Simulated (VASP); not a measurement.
```
FeSi
1.0
    4.44682     0.00000     0.00000
    0.00000     4.44682     0.00000
    0.00000     0.00000     4.44682
Fe Si
4 4
Direct
  0.86339   0.63661   0.36339
  0.36339   0.86339   0.63661
  0.13661   0.13661   0.13661
  0.63661   0.36339   0.86339
  0.15907   0.34093   0.65907
  0.65907   0.15907   0.34093
  0.84093   0.84093   0.84093
  0.34093   0.65907   0.15907
```

Computed with PBE GGA, VASP's PBE PAW potentials (set 64) (plane waves; VASP 6.6.1). Numerical set-up: 480 eV cut-off, 8×8×8 Γ-centred mesh, Gaussian smearing of 0.050 eV, potentials Fe Si.

Each row applies one change to this cell, which was relaxed at other settings and keeps the small stress of the first row; at a fixed cut-off the stress holds a Pulay part, so it need not integrate to ΔE exactly. Stress is in GPa, positive when the cell is compressed; gaps are those on the k-mesh, and 0.00 means metallic.

| change | ΔE (meV/atom) | σxx | σyy | σzz | largest shear component, with its sign (GPa) | largest force (eV/Å) | gap (eV) |
|---|---|---|---|---|---|---|---|
| none | 0.0 | 0.16 | 0.16 | 0.16 | 0.00 | 0.016 | 0.16 |
| biaxial strain of +0.5 % in the xy plane with the ions relaxed | 0.7 | -2.33 | -2.32 | -1.12 | 0.00 | 0.003 | 0.15 |
| biaxial strain of -0.5 % in the xy plane with the ions relaxed | 1.1 | 2.92 | 2.92 | 1.62 | 0.00 | 0.003 | 0.15 |
| biaxial strain of +1.0 % in the xy plane with the ions relaxed | 3.1 | -4.72 | -4.71 | -2.40 | 0.00 | 0.003 | 0.15 |
| biaxial strain of -1.0 % in the xy plane with the ions relaxed | 4.0 | 5.79 | 5.81 | 3.09 | 0.00 | 0.004 | 0.14 |
| biaxial strain of +1.5 % in the xy plane with the ions relaxed | 7.1 | -6.92 | -6.89 | -3.56 | 0.00 | 0.005 | 0.14 |
| biaxial strain of -1.5 % in the xy plane with the ions relaxed | ? | ? | ? | ? | ? | ? | ? |
| biaxial strain of +2.0 % in the xy plane with the ions relaxed | 12.7 | -9.04 | -8.98 | -4.76 | 0.00 | 0.003 | 0.13 |
| biaxial strain of -2.0 % in the xy plane with the ions relaxed | 16.1 | 12.07 | 12.14 | 6.25 | 0.00 | 0.005 | 0.12 |
| biaxial strain of +2.5 % in the xy plane with the ions relaxed | 19.7 | -11.00 | -10.91 | -5.85 | 0.00 | 0.004 | 0.12 |
| biaxial strain of -2.5 % in the xy plane with the ions relaxed | 25.4 | 15.46 | 15.58 | 7.94 | 0.00 | 0.004 | 0.10 |
| biaxial strain of +3.0 % in the xy plane with the ions relaxed | ? | ? | ? | ? | ? | ? | ? |
| biaxial strain of -3.0 % in the xy plane with the ions relaxed | 36.9 | 19.09 | 19.25 | 9.72 | 0.00 | 0.000 | 0.09 |

Task: Fill in the missing entries.

Result: 
- biaxial strain of +3.0 % in the xy plane with the ions relaxed, ΔE (meV/atom): 28.0
- biaxial strain of +3.0 % in the xy plane with the ions relaxed, σxx: -12.81
- biaxial strain of +3.0 % in the xy plane with the ions relaxed, σyy: -12.70
- biaxial strain of +3.0 % in the xy plane with the ions relaxed, σzz: -6.88
- biaxial strain of +3.0 % in the xy plane with the ions relaxed, largest shear component, with its sign (GPa): 0.00
- biaxial strain of +3.0 % in the xy plane with the ions relaxed, largest force (eV/Å): 0.001
- biaxial strain of +3.0 % in the xy plane with the ions relaxed, gap (eV): 0.11
- biaxial strain of -1.5 % in the xy plane with the ions relaxed, ΔE (meV/atom): 9.0
- biaxial strain of -1.5 % in the xy plane with the ions relaxed, σxx: 8.83
- biaxial strain of -1.5 % in the xy plane with the ions relaxed, σyy: 8.86
- biaxial strain of -1.5 % in the xy plane with the ions relaxed, σzz: 4.62
- biaxial strain of -1.5 % in the xy plane with the ions relaxed, largest shear component, with its sign (GPa): 0.00
- biaxial strain of -1.5 % in the xy plane with the ions relaxed, largest force (eV/Å): 0.004
- biaxial strain of -1.5 % in the xy plane with the ions relaxed, gap (eV): 0.13

Failed runs are left out, and for metals the shear rows, which the mesh's noise covers.

The compound is FeSi in the B20 structure. The run is not spin-polarised, so no magnetic state was tried.
